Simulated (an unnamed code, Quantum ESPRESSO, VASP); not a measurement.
Code comparison for NbAs (I4_1md, 4 atoms in the cell)

Self-consistent single point.

```
CELL_PARAMETERS angstrom
     -1.73327     1.73327     5.90503
      1.73327    -1.73327     5.90503
      1.73327     1.73327    -5.90503
ATOMIC_POSITIONS crystal
  Nb 0.74972 0.74972 0.00000
  Nb 0.49972 0.99972 0.50000
  As 0.16728 0.16728 0.00000
  As 0.91728 0.41728 0.50000
```

Shared settings, as the unnamed code writes them: kpoints.mp_grid.grid = 8 8 8; scf.occupations.method = fermi_dirac; scf.occupations.width = 0.05 eV. Potentials and cutoffs stand in the table.

```
code                                                             model  pressure (GPa)  largest force (eV/Å)  cutoff
----------------  ----------------------------------------------------  --------------  --------------------  ------
VASP                        PBEsol, VASP's PBE PAW potentials (set 64)           -5.76                 0.036  300 eV
unnamed                        PBEsol, default PAW files made with PBE           -5.45                 0.034  420 eV
Quantum ESPRESSO  PBEsol, GBRV 1.5 ultrasoft (PBESOL) pseudopotentials           -4.99                 0.032   40 Ry
```

On the unnamed code's run: spin polarisation is off.

The spread over the programs that give each value: pressure within 0.77 GPa; largest force within 0.004 eV/Å.

The unnamed code's pressure is given at a fixed set of plane waves, as the other plane-wave codes print theirs.

VASP's run is marked for a possible Pulay error in its stress at this cutoff; no cutoff test was made.

The starting cell comes from a database of computed structures (which also holds hypothetical and non-ambient phases and stackings), without a prior relaxation at this level.

Left out of this page: GPAW and Elk (not drawn, or without a comparable value); SIESTA (unsound by tests on forces, stress, charge or solver warnings).

Keys are those of the unnamed code.
